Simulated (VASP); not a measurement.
Energy against volume of NbC (rock salt). Calculation: MS2 meta-GGA, VASP's PBE PAW potentials (set 64) (plane waves; VASP 6.6.1). Numerical set-up: 520 eV cut-off, 14×14×14 Γ-centred mesh, first-order Methfessel-Paxton smearing of 0.10 eV, potentials Nb_sv C.

```csv
V (Å³/atom),E (eV/atom)
10.464,-10.94591
10.798,-10.97989
11.132,-10.99076
11.466,-10.98185
```

Q: Fit these four points and predict the energy of the run at 11.800 Å³/atom.

A: A cubic in V^(−2/3), the third-order Birch-Murnaghan form, passes through the four points with V0 = 11.14 Å³/atom and B0 = 315 GPa, and gives -10.9560 eV/atom there. The run gave -10.9560 eV/atom, -0.1 meV/atom from the fit; all five points give B0 = 315 GPa.

The compound is NbC in the rock salt structure. It was relaxed first.
